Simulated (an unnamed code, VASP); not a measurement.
## SiTe2: VASP beside the unnamed code

Wanted: the spread between two codes on one cell, functional and k mesh. The cell is taken from a series of runs on this material, whose earlier steps may have relaxed, scaled, displaced or heated it; both programs get it as it stands.

Program: the unnamed code. Level of theory: plane waves, with VASP 6.6.1 beside it; PBE. Results are calculated unless marked as measured.

## Step 1: The starting structure

The cell holds 3 atoms: 1 Si and 2 Te. Cell: a = 3.757 Å, b = 3.757 Å, c = 31.000 Å, α = 90.0°, β = 90.0°, γ = 120.0°. Vacuum lies along c.

## Step 2: VASP: zone-centre phonons, PBE

Second derivatives magnify differences that forces hide, and they need a tight electronic threshold.

Lines of VASP's logs that name or quote its potential files are left out.

INCAR reads:

```
SYSTEM = SiTe2
PREC = Accurate
ENCUT = 500
EDIFF = 1E-08
NELM = 120
ISMEAR = 1
SIGMA = 0.2
LREAL = .FALSE.
ALGO = Normal
GGA = PE
NBANDS = 14
LORBIT = 11
LWAVE = .FALSE.
LCHARG = .FALSE.
ISIF = 2
IBRION = 8
LASPH = .TRUE.
GGA_COMPAT = .FALSE.
NELMDL = -8
KPAR = 2
```

POSCAR reads:

```
SiTe2
1.0
    3.7569433020      0.0000000000      0.0000000000
   -1.8784716510      3.2536083401      0.0000000000
    0.0000000000      0.0000000000     31.0000000000
Si Te
1 2
Direct
    0.3333333333      0.6666666667      0.3225806452
    0.6666666666      0.3333333334      0.3815189933
    0.6666666666      0.3333333334      0.2636422971
```

KPOINTS reads:

```
Automatic mesh
0
Gamma
15 15 1
0 0 0
```

The projector-augmented-wave data sets are Si and Te (PBE family, release 64).

On the command line:

```bash
> mpirun -np 2 vasp_std
```

Numbers of over 12 decimals in the logs are rounded to 6 here.

Log:

```text
[banner, memory and clock lines left out]
running    2 mpi-ranks, on    1 nodes
 distrk:  each k-point on    1 cores,    2 groups
 distr:  one band on    1 cores,    1 groups

 POSCAR found type information on POSCAR SiTe
 POSCAR found :  2 types and       3 ions
 LDA part: xc-table for (Slater+PW92), standard interpolation
 POSCAR, INCAR and KPOINTS ok, starting setup
 FFT: planning ... GRIDC
 FFT: planning ... GRID_SOFT
 FFT: planning ... GRID
 WAVECAR not read
 entering main loop
       N       E                     dE             d eps       ncg     rms          rms(c)
DAV:   1     0.102529277673E+03    0.10253E+03   -0.42106E+03   756   0.730E+02
DAV:   2    -0.291362877918E+00   -0.10282E+03   -0.95294E+02  1228   0.117E+02
DAV:   3    -0.104684791970E+02   -0.10177E+02   -0.99899E+01  1002   0.472E+01
DAV:   4    -0.107635960582E+02   -0.29512E+00   -0.29457E+00   990   0.101E+01
DAV:   5    -0.107735699036E+02   -0.99738E-02   -0.99734E-02  1198   0.201E+00
DAV:   6    -0.107737215426E+02   -0.15164E-03   -0.15164E-03  1078   0.192E-01
DAV:   7    -0.107737259341E+02   -0.43915E-05   -0.43916E-05  1206   0.344E-02
DAV:   8    -0.107737260061E+02   -0.71973E-07   -0.71641E-07  1110   0.337E-03    0.756E+00
DAV:   9    -0.107247773741E+02    0.48949E-01   -0.47001E-02   960   0.147E+00    0.423E+00
DAV:  10    -0.107119929940E+02    0.12784E-01   -0.50523E-02   966   0.131E+00    0.379E-01
DAV:  11    -0.107121398555E+02   -0.14686E-03   -0.55848E-03   956   0.437E-01    0.297E-01
DAV:  12    -0.107121115700E+02    0.28285E-04   -0.35576E-04  1226   0.118E-01    0.191E-01
DAV:  13    -0.107120319359E+02    0.79634E-04   -0.46633E-04  1002   0.122E-01    0.916E-02
DAV:  14    -0.107120405686E+02   -0.86327E-05   -0.51763E-05   936   0.417E-02    0.282E-02
[...]
DAV:  23    -0.107122292722E+02   -0.13698E-05   -0.14957E-08   876   0.330E-04    0.251E-04
DAV:  24    -0.107122297857E+02   -0.51343E-06   -0.49606E-09   820   0.200E-04    0.155E-04
DAV:  25    -0.107122301329E+02   -0.34722E-06   -0.15058E-09   752   0.143E-04    0.498E-05
DAV:  26    -0.107122303096E+02   -0.17670E-06   -0.29207E-10   734   0.942E-05    0.955E-05
DAV:  27    -0.107122303865E+02   -0.76928E-07    0.48741E-10   752   0.479E-05    0.375E-05
DAV:  28    -0.107122303993E+02   -0.12840E-07    0.70210E-10   636   0.203E-05    0.246E-05
DAV:  29    -0.107122304163E+02   -0.16927E-07    0.66562E-10   600   0.242E-05    0.574E-06
DAV:  30    -0.107122304176E+02   -0.12814E-08    0.70962E-10   654   0.995E-06
   1 F= -.10712230E+02 E0= -.10710087E+02  d E =-.642978E-02
 Linear response reoptimize wavefunctions to high precision
DAV:   1    -0.107122304184E+02   -0.85504E-09    0.71036E-10   704   0.627E-06
DAV:   2    -0.107122304184E+02   -0.72760E-11    0.71531E-10   630   0.267E-06
 Linear response DOF=           4
 Linear response progress:
  Degree of freedom:   1/  4
       N       E                     dE             d eps       ncg     rms          rms(c)
RMM:   1    -0.170032449719E-01   -0.17003E-01    0.72421E-03  7431   0.748E-01
RMM:   2    -0.151940309404E-01    0.18092E-02   -0.11596E-03  5002   0.186E-01    0.654E-02
RMM:   3    -0.151759786427E-01    0.18052E-04   -0.48958E-05  5040   0.437E-02    0.376E-02
RMM:   4    -0.151620136204E-01    0.13965E-04   -0.12702E-05  5054   0.236E-02    0.459E-03
RMM:   5    -0.151533723734E-01    0.86412E-05   -0.76740E-07  5334   0.606E-03    0.181E-03
RMM:   6    -0.151479723501E-01    0.54000E-05   -0.85381E-08  5474   0.160E-03    0.508E-04
RMM:   7    -0.151482217693E-01   -0.24942E-06   -0.11690E-08  5480   0.602E-04    0.129E-04
RMM:   8    -0.151487262694E-01   -0.50450E-06   -0.93989E-09  5595   0.174E-04    0.308E-05
RMM:   9    -0.151486526856E-01    0.73584E-07    0.19275E-09  5606   0.688E-05    0.140E-05
RMM:  10    -0.151486015501E-01    0.51135E-07    0.14542E-09  5775   0.211E-05    0.356E-06
RMM:  11    -0.151486062613E-01   -0.47111E-08   -0.27559E-09  5515   0.983E-06    0.863E-07
 first order change of Fermi-energy   0.12794E-03
 force on displaced ion       1 direction 1 :  -2.404   0.000   0.000
 Linear response progress:
  Degree of freedom:   2/  4
       N       E                     dE             d eps       ncg     rms          rms(c)
RMM:   1    -0.325201861748E-01   -0.32520E-01    0.45087E-02  1871   0.907E-01
RMM:   2    -0.302737641987E-01    0.22464E-02   -0.20668E-03  1234   0.263E-01    0.146E-01
RMM:   3    -0.302630329087E-01    0.10731E-04   -0.10877E-04  1258   0.662E-02    0.741E-02
RMM:   4    -0.302820102296E-01   -0.18977E-04   -0.52088E-05  1242   0.352E-02    0.205E-02
RMM:   5    -0.302749172663E-01    0.70930E-05   -0.56384E-06  1328   0.106E-02    0.103E-02
RMM:   6    -0.302872933284E-01   -0.12376E-04   -0.22020E-06  1312   0.803E-03    0.466E-03
RMM:   7    -0.302867049686E-01    0.58836E-06   -0.11501E-07  1340   0.216E-03    0.479E-04
RMM:   8    -0.302874666934E-01   -0.76172E-06   -0.20236E-08  1334   0.697E-04    0.261E-04
RMM:   9    -0.302881237296E-01   -0.65704E-06   -0.59276E-08  1367   0.572E-04    0.126E-04
RMM:  10    -0.302878946726E-01    0.22906E-06   -0.22574E-08  1375   0.319E-04    0.741E-05
RMM:  11    -0.302877399444E-01    0.15473E-06   -0.12578E-08  1375   0.306E-04    0.430E-05
RMM:  12    -0.302877564093E-01   -0.16465E-07    0.16756E-08  1426   0.214E-04    0.187E-05
RMM:  13    -0.302876839948E-01    0.72414E-07    0.16984E-08  1434   0.940E-05    0.138E-05
RMM:  14    -0.302876887472E-01   -0.47524E-08    0.81845E-09  1461   0.107E-04    0.760E-06
 first order change of Fermi-energy   0.10597E-03
 force on displaced ion       1 direction 3 :   0.000  -0.000  -2.006
 Linear response progress:
  Degree of freedom:   3/  4
       N       E                     dE             d eps       ncg     rms          rms(c)
RMM:   1    -0.399391695080E-01   -0.39939E-01    0.34009E-02  7479   0.997E-01
RMM:   2    -0.399391775128E-01   -0.80048E-08   -0.18147E-03  5099   0.265E-01    0.615E-02
RMM:   3    -0.400159211118E-01   -0.76744E-04   -0.12218E-04  5103   0.653E-02    0.421E-02
RMM:   4    -0.400891832103E-01   -0.73262E-04   -0.18605E-05  5255   0.268E-02    0.172E-02
RMM:   5    -0.401370904943E-01   -0.47907E-04   -0.33335E-06  5228   0.117E-02    0.336E-03
RMM:   6    -0.401339553565E-01    0.31351E-05   -0.41255E-07  5515   0.336E-03    0.576E-04
RMM:   7    -0.401335276426E-01    0.42771E-06   -0.13561E-07  5649   0.871E-04    0.275E-04
RMM:   8    -0.401343499751E-01   -0.82233E-06   -0.50329E-08  5423   0.396E-04    0.711E-05
RMM:   9    -0.401346582131E-01   -0.30824E-06   -0.14207E-08  5806   0.123E-04    0.336E-05
RMM:  10    -0.401348302828E-01   -0.17207E-06    0.33100E-08  5701   0.523E-05    0.199E-05
RMM:  11    -0.401348918437E-01   -0.61561E-07    0.26329E-08  5448   0.424E-05    0.681E-06
RMM:  12    -0.401349027201E-01   -0.10876E-07    0.13839E-08  6014   0.122E-05    0.226E-06
RMM:  13    -0.401349194592E-01   -0.16739E-07    0.23003E-09  5192   0.754E-06    0.402E-07
RMM:  14    -0.401349206163E-01   -0.11571E-08    0.32245E-09  3994   0.387E-06    0.185E-07
 first order change of Fermi-energy   0.64602E-03
 force on displaced ion       2 direction 1 :   0.274   0.024  -0.002
 Linear response progress:
  Degree of freedom:   4/  4
       N       E                     dE             d eps       ncg     rms          rms(c)
RMM:   1    -0.799886003358E-01   -0.79989E-01    0.53368E-02  1714   0.106E+00
RMM:   2    -0.792436933849E-01    0.74491E-03   -0.25591E-03  1241   0.302E-01    0.920E-02
RMM:   3    -0.792270350125E-01    0.16658E-04   -0.18176E-04  1257   0.787E-02    0.690E-02
RMM:   4    -0.792181303451E-01    0.89047E-05   -0.52143E-05  1309   0.331E-02    0.363E-02
RMM:   5    -0.792119424785E-01    0.61879E-05   -0.20727E-05  1325   0.212E-02    0.121E-02
RMM:   6    -0.792092533381E-01    0.26891E-05   -0.26956E-06  1296   0.706E-03    0.840E-03
RMM:   7    -0.792145200287E-01   -0.52667E-05   -0.36856E-07  1330   0.350E-03    0.141E-03
RMM:   8    -0.792134867488E-01    0.10333E-05   -0.24009E-08  1350   0.907E-04    0.569E-04
RMM:   9    -0.792141747848E-01   -0.68804E-06   -0.72331E-08  1382   0.885E-04    0.385E-04
RMM:  10    -0.792145851262E-01   -0.41034E-06   -0.37646E-09  1366   0.183E-04    0.186E-04
RMM:  11    -0.792164853271E-01   -0.19002E-05   -0.52824E-08  1340   0.568E-04    0.197E-04
RMM:  12    -0.792163427304E-01    0.14260E-06   -0.25499E-10  1403   0.104E-04    0.106E-04
RMM:  13    -0.792164278726E-01   -0.85142E-07   -0.42817E-09  1444   0.150E-04    0.500E-05
RMM:  14    -0.792166085858E-01   -0.18071E-06   -0.84384E-09  1463   0.151E-04    0.232E-05
RMM:  15    -0.792166277296E-01   -0.19144E-07   -0.29566E-08  1467   0.867E-05    0.172E-05
RMM:  16    -0.792166493759E-01   -0.21646E-07    0.46688E-08  1473   0.500E-05    0.154E-05
RMM:  17    -0.792166679323E-01   -0.18556E-07   -0.23097E-08  1445   0.267E-05    0.628E-06
RMM:  18    -0.792166826386E-01   -0.14706E-07   -0.14657E-08  1362   0.129E-05    0.419E-06
RMM:  19    -0.792166823111E-01    0.32749E-09    0.37556E-09  1295   0.757E-06    0.219E-06
 first order change of Fermi-energy  -0.46364E+00
 force on displaced ion       2 direction 3 :  -0.000   0.000  -3.685
 Linear response finished
```

Hardware: 2 MPI ranks of Intel Xeon 6975P-C (Granite Rapids), shared host.

OUTCAR, selected parts (step 2):

```text
ion  position               nearest neighbor table
   1  0.333  0.667  0.323-   2 2.84   3 2.84   2 2.84   3 2.84   2 2.84   3 2.84
   2  0.667  0.333  0.382-   1 2.84   1 2.84   1 2.84   3 3.65
   3  0.667  0.333  0.264-   1 2.84   1 2.84   1 2.84   2 3.65

  LATTYP: Found a hexagonal cell.
 ALAT       =     3.7569433020
 C/A-ratio  =     8.2513888308

 Subroutine GETGRP returns: Found 12 space group operations
 (whereof  6 operations were pure point group operations)

The static configuration has the point symmetry C_3v.
 The point group associated with its full space group is D_3h.

 Found     27 irreducible k-points:

   k-points           NKPTS =     27   k-points in BZ     NKDIM =     27   number of bands    NBANDS=     14

   dimension x,y,z NGX =    28 NGY =   28 NGZ =  240
   dimension x,y,z NGXF=    56 NGYF=   56 NGZF=  480

   ENCUT  =  500.0 eV  36.75 Ry    6.06 a.u.   6.85  6.85 56.52*2*pi/ulx,y,z

   NELECT =      16.0000    total number of electrons

 k-points in reciprocal lattice and weights: Automatic mesh
   0.00000000  0.00000000  0.00000000       0.004
   0.06666667  0.00000000  0.00000000       0.027
   0.13333333  0.00000000  0.00000000       0.027
   0.20000000  0.00000000  0.00000000       0.027
   0.26666667  0.00000000  0.00000000       0.027
   0.33333333  0.00000000  0.00000000       0.027
   0.40000000  0.00000000  0.00000000       0.027
   0.46666667  0.00000000  0.00000000       0.027
   0.06666667  0.06666667  0.00000000       0.027
[...]
0.33333333  0.26666667  0.00000000       0.053
   0.33333333  0.33333333  0.00000000       0.009

 average (electrostatic) potential at core
       1 -92.6982       2 -96.9685       3 -96.9685

  Total       -1.8800493     -1.8800493      0.0171133     -0.0000000      0.0000000      0.0000000
  in kB       -7.9491048     -7.9491048      0.0723575     -0.0000000      0.0000000      0.0000000
  external PRESSURE =      -5.2752840 kB  Pullay stress =       0.0000000 kB

  energy-cutoff  :      500.00
  volume of cell :      378.93
      direct lattice vectors                 reciprocal lattice vectors
     3.756943302  0.000000000  0.000000000     0.266173833  0.153675534  0.000000000
    -1.878471651  3.253608340  0.000000000     0.000000000  0.307351069  0.000000000
     0.000000000  0.000000000 31.000000000     0.000000000  0.000000000  0.032258065

 POSITION                                       TOTAL-FORCE (eV/Angst)
 -----------------------------------------------------------------------------------
     -0.00000      2.16907     10.00000         0.000000      0.000000      0.000000
      1.87847      1.08454     11.82709        -0.000000     -0.000000      0.005956
      1.87847      1.08454      8.17291        -0.000000     -0.000000     -0.005956
 -----------------------------------------------------------------------------------
    total drift:                                0.000000     -0.000000     -0.000001

 Eigenvectors and eigenvalues of the dynamical matrix
 ----------------------------------------------------

   1 f  =    4.819575 THz    30.282286 2PiTHz  160.763732 cm-1    19.932153 meV
             X         Y         Z           dx          dy          dz
     -0.000000  2.169072 10.000000    -0.949111   -0.000038   -0.000000
      1.878472  1.084536 11.827089     0.222697    0.000009    0.000000
      1.878472  1.084536  8.172911     0.222697    0.000009    0.000000

   2 f  =    4.819575 THz    30.282286 2PiTHz  160.763732 cm-1    19.932153 meV
             X         Y         Z           dx          dy          dz
     -0.000000  2.169072 10.000000     0.000038   -0.949111    0.000000
      1.878472  1.084536 11.827089    -0.000009    0.222697    0.000000
      1.878472  1.084536  8.172911    -0.000009    0.222697   -0.000000

   3 f  =    4.401996 THz    27.658559 2PiTHz  146.834792 cm-1    18.205186 meV
             X         Y         Z           dx          dy          dz
     -0.000000  2.169072 10.000000     0.000000   -0.000000   -0.949090
      1.878472  1.084536 11.827089    -0.000000    0.000000    0.222742
      1.878472  1.084536  8.172911     0.000000   -0.000000    0.222742

   4 f  =    3.491799 THz    21.939619 2PiTHz  116.473872 cm-1    14.440913 meV
             X         Y         Z           dx          dy          dz
     -0.000000  2.169072 10.000000     0.000000    0.000000   -0.000000
      1.878472  1.084536 11.827089     0.000000   -0.000000    0.707107
      1.878472  1.084536  8.172911     0.000000   -0.000000   -0.707107

   5 f/i=    0.000385 THz     0.002418 2PiTHz    0.012835 cm-1     0.001591 meV
             X         Y         Z           dx          dy          dz
     -0.000000  2.169072 10.000000    -0.122152   -0.290288   -0.000000
      1.878472  1.084536 11.827089    -0.260299   -0.618587   -0.000000
      1.878472  1.084536  8.172911    -0.260299   -0.618587   -0.000000

   6 f/i=    0.000385 THz     0.002418 2PiTHz    0.012835 cm-1     0.001591 meV
             X         Y         Z           dx          dy          dz
     -0.000000  2.169072 10.000000    -0.290288    0.122152   -0.000000
      1.878472  1.084536 11.827089    -0.618587    0.260299   -0.000000
      1.878472  1.084536  8.172911    -0.618587    0.260299   -0.000000

   7 f/i=    0.000644 THz     0.004047 2PiTHz    0.021486 cm-1     0.002664 meV
             X         Y         Z           dx          dy          dz
     -0.000000  2.169072 10.000000     0.000000    0.000000   -0.315005
      1.878472  1.084536 11.827089     0.000000    0.000000   -0.671108
      1.878472  1.084536  8.172911     0.000000    0.000000   -0.671108

   8 f/i=    1.831199 THz    11.505763 2PiTHz   61.082224 cm-1     7.573227 meV
             X         Y         Z           dx          dy          dz
     -0.000000  2.169072 10.000000     0.000000   -0.000000    0.000000
      1.878472  1.084536 11.827089    -0.000035   -0.707107    0.000000
      1.878472  1.084536  8.172911     0.000035    0.707107   -0.000000

   9 f/i=    1.831199 THz    11.505763 2PiTHz   61.082224 cm-1     7.573227 meV
             X         Y         Z           dx          dy          dz
     -0.000000  2.169072 10.000000     0.000000   -0.000000   -0.000000
      1.878472  1.084536 11.827089     0.707107   -0.000035    0.000000
      1.878472  1.084536  8.172911    -0.707107    0.000035    0.000000

 ELASTIC MODULI CONTR FROM IONIC RELAXATION (kBar)
 Direction    XX          YY          ZZ          XY          YZ          ZX
 --------------------------------------------------------------------------------
 XX         -25.3778    -24.8857    -67.1491     -0.0000      0.0000      0.0000
 YY         -24.8857    -25.3778    -67.1491     -0.0000     -0.0000      0.0000
 ZZ         -67.1491    -67.1491   -179.4142     -0.0000      0.0000      0.0000
 XY          -0.0000     -0.0000     -0.0000     -0.2460     -0.0000     -0.0000
 YZ           0.0000     -0.0000      0.0000     -0.0000      0.0000     -0.0000
 ZX           0.0000      0.0000      0.0000     -0.0000     -0.0000      0.0000
 --------------------------------------------------------------------------------
```

(Continued in part 2 of 2.)

[Lines on the potential files, build, host, timing and source positions are cut from VASP's logs without a mark.]

[Logs are printed without paths, hosts, clocks, repeated set-up lines and the standing remarks that a program may print on its own settings, such as how far it seeks lower states.]

[Hosts, paths, dates, database ids (printed as entryN), source tags and the programs' standing remarks are cut or masked in the printed files.]

[VASP runs that did not converge can be left out without a line of their own.]
